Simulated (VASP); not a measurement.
The cell holds one Rb (bcc) (110) slab, with vacuum along c, ions free to move until forces fall under 0.03 eV/Å, no reconstruction beyond this cell, dipole correction on.

```xyz
4
Lattice="4.9124 0.0000 0.0000 -1.6375 4.6315 0.0000 0.0000 0.0000 31.1034" Properties=species:S:1:pos:R:3 pbc="T T T"
Rb     3.2750     1.1579     9.5352
Rb     0.0000     3.4736    13.5462
Rb     3.2750     1.1579    17.5572
Rb     0.0000     3.4736    21.5682
```

Computed with PBE GGA, VASP's PBE PAW potentials (set 64) (plane waves; VASP). Run with 400 eV cut-off, 6×6×1 Γ-centred mesh, first-order Methfessel-Paxton smearing of 0.10 eV, potentials Rb_sv.

Slab and bulk use different k-meshes, so the surface energy is good to a few per cent at best.

Task: Predict its surface energy, work function, band gap (on the k-mesh).

Result: 
- surface energy: 0.08 J/m²
- work function: 2.32 eV
- band gap (on the k-mesh): none (metal, semimetal or under 0.01 eV)

The cell is a thin slab with vacuum, built from Rb (bcc): (110) face.
